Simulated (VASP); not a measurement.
# SrCd (Fm-3m) in VASP: a series of runs, part 2 of 2

VASP 6.6.1. Earlier steps stand in the parts before.

**4. Single point, PBE**

This run uses another cell than the first one, of 24.53 Å³/atom.

File INCAR:

```
SYSTEM = SrCd
  PREC = Accurate
  ENCUT = 520
  EDIFF = 1E-6
  ISMEAR = 0
  SIGMA = 0.1
  LREAL = .FALSE.
  LASPH = .TRUE.
  NELM = 100
  ALGO = Normal
  ISIF = 2
  LWAVE = .FALSE.
  LCHARG = .FALSE.
  GGA = PE
  NBANDS = 18
```

File KPOINTS:

```
Automatic mesh
0
G
  6 6 6
  0 0 0
```

File POSCAR:

```
SrCd
1.0
    0.0000000000      2.9054426500      2.9054426500
    2.9054426500      0.0000000000      2.9054426500
    2.9054426500      2.9054426500      0.0000000000
Sr Cd
1 1
Direct
    0.0000000000      0.0000000000      0.0000000000
    0.5000000000      0.5000000000      0.5000000000
```

Potentials or basis: VASP PAW PBE potentials, release 64 (Sr_sv, Cd).

Started as:

```console
$ cat potpaw_PBE.64/Sr_sv/POTCAR potpaw_PBE.64/Cd/POTCAR > POTCAR
$ mpirun -np 1 vasp_std > vasp.out
```

OUTCAR:

```text
SYSTEM = SrCd
   PREC = Accurate
   ENCUT = 520
   EDIFF = 1E-6
   ISMEAR = 0
   LREAL = .FALSE.
   LASPH = .TRUE.
   NELM = 100
   ISIF = 2
   GGA = PE

 ion  position               nearest neighbor table
   1  0.000  0.000  0.000-   2 2.91   2 2.91   2 2.91   2 2.91   2 2.91   2 2.91
   2  0.500  0.500  0.500-   1 2.91   1 2.91   1 2.91   1 2.91   1 2.91   1 2.91

  LATTYP: Found a face centered cubic cell.
 ALAT       =     5.8108853000

  Lattice vectors:

 A1 = (   0.0000000000,   2.9054426500,   2.9054426500)
 A2 = (   2.9054426500,   0.0000000000,   2.9054426500)
 A3 = (   2.9054426500,   2.9054426500,   0.0000000000)

Analysis of symmetry for initial positions (statically):
=====================================================================
 Subroutine PRICEL returns:
 Original cell was already a primitive cell.

 Routine SETGRP: Setting up the symmetry group for a
 face centered cubic supercell.

 Subroutine GETGRP returns: Found 48 space group operations
 (whereof 48 operations were pure point group operations)
 out of a pool of 48 trial point group operations.

The static configuration has the point symmetry O_h .

Analysis of symmetry for dynamics (positions and initial velocities):
=====================================================================
 Subroutine PRICEL returns:
 Original cell was already a primitive cell.

 Routine SETGRP: Setting up the symmetry group for a
 face centered cubic supercell.

 Subroutine GETGRP returns: Found 48 space group operations
 (whereof 48 operations were pure point group operations)
 out of a pool of 48 trial point group operations.

The dynamic configuration has the point symmetry O_h .

 Subroutine INISYM returns: Found 48 space group operations
 (whereof 48 operations are pure point group operations),
 and found     1 'primitive' translations

----------------------------------------------------------------------------------------

                                     Primitive cell

  volume of cell :      49.0532

  direct lattice vectors                    reciprocal lattice vectors
     0.000000000  2.905442650  2.905442650    -0.172090817  0.172090817  0.172090817
     2.905442650  0.000000000  2.905442650     0.172090817 -0.172090817  0.172090817
     2.905442650  2.905442650  0.000000000     0.172090817  0.172090817 -0.172090817

  length of vectors
     4.108916400  4.108916400  4.108916400     0.298070039  0.298070039  0.298070039

  position of ions in fractional coordinates (direct lattice)
     0.000000000  0.000000000  0.000000000
     0.500000000  0.500000000  0.500000000

  ion indices of the primitive-cell ions
   primitive index   ion index
                 1           1
                 2           2

----------------------------------------------------------------------------------------

 KPOINTS: Automatic mesh

Automatic generation of k-mesh.
 Grid dimensions read from file:
 generate k-points for:    6    6    6

 Generating k-lattice:

  Cartesian coordinates                     Fractional coordinates (reciprocal lattice)
    -0.028681803  0.028681803  0.028681803     0.166666667  0.000000000  0.000000000
     0.028681803 -0.028681803  0.028681803     0.000000000  0.166666667  0.000000000
     0.028681803  0.028681803 -0.028681803     0.000000000  0.000000000  0.166666667

  Length of vectors
     0.049678340  0.049678340  0.049678340

  Shift w.r.t. Gamma in fractional coordinates (k-lattice)
     0.000000000  0.000000000  0.000000000

 Subroutine IBZKPT returns following result:
 ===========================================

 Found     16 irreducible k-points:

 Following reciprocal coordinates:
            Coordinates               Weight
  0.000000  0.000000  0.000000      1.000000
  0.166667  0.000000  0.000000      8.000000
  0.333333  0.000000  0.000000      8.000000
  0.500000  0.000000  0.000000      4.000000
  0.166667  0.166667  0.000000      6.000000
  0.333333  0.166667  0.000000     24.000000
[... 8 lines left out ...]
 -0.333333  0.333333  0.166667     24.000000
 -0.333333  0.500000  0.166667     12.000000
   k-points           NKPTS =     16   k-points in BZ     NKDIM =     16   number of bands    NBANDS=     18
   number of dos      NEDOS =    301   number of ions     NIONS =      2
   total plane-waves  NPLWV =  32768
   dimension x,y,z NGX =    32 NGY =   32 NGZ =   32
   dimension x,y,z NGXF=    64 NGYF=   64 NGZF=   64
   ions per type =               1   1
   NGX,Y,Z   is equivalent  to a cutoff of  12.95, 12.95, 12.95 a.u.
   NGXF,Y,Z  is equivalent  to a cutoff of  25.89, 25.89, 25.89 a.u.
 SYSTEM =  SrCd
   PREC   = accura    normal or accurate (medium, high low for compatibility)
   ISTART =      0    job   : 0-new  1-cont  2-samecut
   ICHARG =      2    charge: 1-file 2-atom 10-const
   ISPIN  =      1    spin polarized calculation?
   LNONCOLLINEAR =      F non collinear calculations
   LSORBIT =      F    spin-orbit coupling
   LASPH  =      T    aspherical Exc in radial PAW
   ENCUT  =  520.0 eV  38.22 Ry    6.18 a.u.   7.64  7.64  7.64*2*pi/ulx,y,z
   NELM   =    100;   NELMIN=  2; NELMDL= -5     # of ELM steps
   EDIFF  = 0.1E-05   stopping-criterion for ELM
   LREAL  =      F    real-space projection
   EDIFFG = 0.1E-04   stopping-criterion for IOM
   NSW    =      0    number of steps for IOM
   IBRION =     -1    ionic relax: 0-MD 1-quasi-New 2-CG
   NFREE  =      0    steps in history (QN), initial steepest desc. (CG)
   ISIF   =      2    stress and relaxation
   ISYM   =      2    0-nonsym 1-usesym 2-fastsym
   POTIM  = 0.5000    time-step for ionic-motion
   TEBEG  =    0.0;   TEEND  =   0.0 temperature during run
   PSTRESS=    0.0 pullay stress
   NELECT =      22.0000    total number of electrons
   NUPDOWN=      -1.0000    fix difference up-down
   EMIN   =  10.00;   EMAX   =-10.00  energy-range for DOS
   EFERMI =   0.00;   METHOD = LEGACY
   ISMEAR =     0;   SIGMA  =   0.10  broadening in eV -4-tet -1-fermi 0-gaus
   EFERMI_NEDOS =   21; number of points for ismear=-14 and -15
   IALGO  =     38    algorithm
   IMIX   =      4    mixing-type and parameters
     AMIX     =   0.40;   BMIX     =  1.00
     AMIX_MAG =   1.60;   BMIX_MAG =  1.00
  volume/ion in A,a.u.               =      24.53       165.51
  Fermi-wavevector in a.u.,A,eV,Ry     =   1.253122  2.368058 21.365436  1.570315
  Thomas-Fermi vector in A             =   2.386990
   LORBIT       =      0    0 simple, 1 ext, 2 COOP (PROOUT), +10 PAW based schemes
   GGA     = PE    functional components
   LHFCALC =     F    Hartree Fock is set to
   AEXX    =    0.0000 exact exchange contribution
   IVDW    =     0    specifies the selected vdW correction
   LEPSILON=     F    determine dielectric tensor
   LRPA    =     F    only Hartree local field effects (RPA)
 non-spin polarized calculation
 Gauss-broadening in eV      SIGMA  =   0.10
  energy-cutoff  :      520.00
  volume of cell :       49.05
 maximum number of plane-waves:      1363
 NGX is ok and might be reduce to    32
   NGX = 15   NGY = 15   NGZ = 15

 number of electron      22.0000003 magnetization

 Free energy of the ion-electron system (eV)
  ---------------------------------------------------
  ext. energy  EPLUGINS =         0.00000000
  ---------------------------------------------------
  free energy    TOTEN  =        -1.04427142 eV

  energy without entropy =       -1.03712222  energy(sigma->0) =       -1.04069682

 E-fermi :   3.8439     XC(G=0): -10.2830

 val. band max:        3.8259916618   @ k =  -0.3333   0.3333   0.1667
 cond. band min:       3.9554273152   @ k =  -0.3333   0.5000   0.1667
 fundamental gap:      0.1294356534
 Fermi energy:         3.8438900103

 k-point     1 :       0.0000    0.0000    0.0000
  band No.  band energies     occupation
      1     -31.4483      2.00000
      2     -13.4863      2.00000
      3     -13.4863      2.00000
      4     -13.4863      2.00000
      5      -5.9640      2.00000
      6      -5.9640      2.00000
[... 10 lines left out ...]
     17       9.7168      0.00000
     18       9.7168      0.00000
[... 295 lines left out ...]
 k-point    16 :      -0.3333    0.5000    0.1667
  band No.  band energies     occupation
      1     -31.4074      2.00000
      2     -13.8043      2.00000
      3     -13.6901      2.00000
      4     -13.6840      2.00000
      5      -5.8635      2.00000
      6      -5.8560      2.00000
[... 10 lines left out ...]
     17      10.3295      0.00000
     18      12.3434      0.00000

------------------------ aborting loop because EDIFF is reached ----------------------------------------

  FORCE on cell =-STRESS in cart. coord.  units (eV):
  Direction    XX          YY          ZZ          XY          YZ          ZX
  --------------------------------------------------------------------------------------
  -------------------------------------------------------------------------------------
  Total        8.1799607      8.1799607      8.1799607     -0.0000000      0.0000000      0.0000000
  in kB      267.1744242    267.1744242    267.1744242     -0.0000000      0.0000000      0.0000000
  external PRESSURE =     267.1744242 kB  Pullay stress =       0.0000000 kB

 VOLUME and BASIS-vectors are now :
 -----------------------------------------------------------------------------
  energy-cutoff  :      520.00
  volume of cell :       49.05
      direct lattice vectors                 reciprocal lattice vectors
     0.000000000  2.905442650  2.905442650    -0.172090817  0.172090817  0.172090817
     2.905442650  0.000000000  2.905442650     0.172090817 -0.172090817  0.172090817
     2.905442650  2.905442650  0.000000000     0.172090817  0.172090817 -0.172090817

 POSITION                                       TOTAL-FORCE (eV/Angst)
 -----------------------------------------------------------------------------------
      0.00000      0.00000      0.00000         0.000000     -0.000000     -0.000000
      2.90544      2.90544      2.90544        -0.000000      0.000000      0.000000
 -----------------------------------------------------------------------------------
    total drift:                                0.000000     -0.000000      0.000000

  FREE ENERGIE OF THE ION-ELECTRON SYSTEM (eV)
  ---------------------------------------------------
  free  energy   TOTEN  =        -1.0442714222 eV

  energy  without entropy=       -1.0371222171  energy(sigma->0) =       -1.04069682
```

stdout:

```text
POSCAR found type information on POSCAR SrCd
 POSCAR found :  2 types and       2 ions
 scaLAPACK will be used
 LDA part: xc-table for (Slater+PW92), standard interpolation
 POSCAR, INCAR and KPOINTS ok, starting setup
 FFT: planning ... GRIDC
 FFT: planning ... GRID_SOFT
 FFT: planning ... GRID
 WAVECAR not read
 entering main loop
```

Wall time 11 s (1 thread of AMD EPYC 9R45 (Zen 5), shared host); peak memory 0.15 GiB.

Results:

| Quantity | Value |
| --- | --- |
| Free energy | -1.0443 eV |
| Pressure | 26.7 GPa |
| Band gap on the k mesh | zero (bands 11 and 12 overlap by 3.20 eV) |

Caveat: the cell stands under pressure.

**5. Summary**

```tsv
task	cell	k mesh	cutoff (eV)	gap on the mesh (eV)	pressure (GPa)
single point	a = 4.822 Å, angles 60.0°, 2 atoms	14 × 14 × 14	520	none	0.1
relaxation of cell and atoms	relaxed from a = 4.822 Å, angles 60.0°, 2 atoms	14 × 14 × 14	600	none	0.0
single point	a = 4.109 Å, angles 60.0°, 2 atoms	6 × 6 × 6	520	none	26.7
```

Alike in all rows: level PBE; potentials or basis VASP PAW PBE potentials, release 64 (Sr_sv, Cd); no spin polarisation; smearing gaussian 0.1 eV.

Caveats: the cell stands under pressure (at least some runs).

Total energies depend on the potentials used, so only differences within one code and one set of settings carry meaning.

The gap in the log of VASP goes by the Fermi energy; the results here count the filled bands.